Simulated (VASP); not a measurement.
Consider the following.

```yaml
crystal:
  lattice:
    - [0.00000, 2.89467, 2.89467]
    - [2.89467, 0.00000, 2.89467]
    - [2.89467, 2.89467, 0.00000]
  atoms:
    - { symbol: Al, position: [0.00000, 0.00000, 0.00000] }
    - { symbol: As, position: [0.25000, 0.25000, 0.25000] }
```

These are PBE GGA, VASP's PBE PAW potentials (set 64) (plane waves; VASP) values and carry that method's errors. Settings: 520 eV cut-off, 8×8×8 Γ-centred mesh, Gaussian smearing of 0.050 eV, potentials Al As.

**Question.** The job: AlAs (zinc blende), 2 atoms, PBE, static run, 520 eV, 8×8×8 Γ-centred mesh. Roughly how much core time does it take on a busy server core?

**Answer.** About 9 core-seconds (one run on a shared machine, a rough figure). It had 29 irreducible k-points, 8 bands, up to 1323 plane waves and 14 electronic steps.

The compound is AlAs in the zinc blende structure. This cell is one point of a volume scan, at 1.03 of the reference volume.
